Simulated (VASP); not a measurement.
A convergence study with VASP on MnSb (NiAs type): one setting is varied, all else stays as given below, so the limit is that of these other settings. Each run relaxes cell and ions from the cell shown. The basis is that of the starting cell, so low cut-offs carry a Pulay error.

```yaml
crystal:
  lattice:
    - [2.06500, -3.57668, 0.00000]
    - [2.06500, 3.57668, 0.00000]
    - [0.00000, 0.00000, 5.79000]
  atoms:
    - { symbol: Mn, position: [0.00000, 0.00000, 0.50000], spin: 3.6 }
    - { symbol: Mn, position: [0.00000, 0.00000, 0.00000], spin: 3.6 }
    - { symbol: Sb, position: [0.33333, 0.66667, 0.25000] }
    - { symbol: Sb, position: [0.66667, 0.33333, 0.75000] }
```

Level of theory: PBE GGA, VASP's PBE PAW potentials (set 64) (plane waves; VASP 6.6.1). The tightest run used: 700 eV cut-off, 8×8×5 Γ-centred mesh, first-order Methfessel-Paxton smearing of 0.10 eV, potentials Mn_pv Sb.

The moments were started parallel, and other spin orders were not tried in this run.

| setting | relaxed volume (Å³/atom) | E (eV/atom) | moment (μB) | plane waves |
|---|---|---|---|---|
| ENCUT = 200 | 15.982 | -6.9598 | 0.000 | 565 |
| ENCUT = 250 | 19.159 | -6.6225 | 5.872 | 795 |
| ENCUT = 300 | 20.288 | -6.5957 | 6.390 | 1018 |
| ENCUT = 350 | 20.213 | -6.5959 | 6.378 | 1296 |
| ENCUT = 400 | 20.192 | -6.5951 | 6.372 | 1585 |

These are the cheaper rows. Estimate the results at ENCUT = 700, and how far the last row shown lies from them.

| quantity | tightest run | last row shown is off by |
|---|---|---|
| relaxed volume (Å³/atom) | 20.296 | -0.104 |
| E (eV/atom) | -6.5929 | -0.0023 |
| moment (μB) | 6.390 | -0.018 |

Left out are rungs that failed or repeat a setting and relaxations that didn't move; long series are thinned to 24 rows.

The compound is MnSb in the NiAs type structure.
